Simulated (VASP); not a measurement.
**NbO₂ (relaxed from the layer:CdI2 structure): computed properties**

All values below come from PBEsol GGA, VASP's PBE PAW potentials (set 64) (plane waves; VASP).

```json
{
 "space_group": "P-3m1 (164)",
 "cell": "a = b = 3.0226 Å, c = 17.6577 Å, α = β = 90.00°, γ = 120.00°",
 "band gap (over mesh and band path)": "none (metal, semimetal or under 0.01 eV)"
}
```

```
CELL_PARAMETERS angstrom
      3.02263     0.00000     0.00000
     -1.51132     2.61767     0.00000
      0.00000     0.00000    17.65771
ATOMIC_POSITIONS crystal
  Nb 0.00000 0.00000 0.50000
  O  0.33333 0.66667 0.56222
  O  0.66667 0.33333 0.43778
```

The cell holds vacuum, so volume and density refer to the whole cell. The cell holds a wide vacuum, so values per volume refer to the whole cell.

The cell is a hypothetical single layer with vacuum, built from a generated structure, and not the known rutile-type bulk NbO₂. No magnetic moments were set, and a cell with one Nb atom leaves no room for Nb–Nb pairing, so the missing band gap holds for this undistorted layer only.
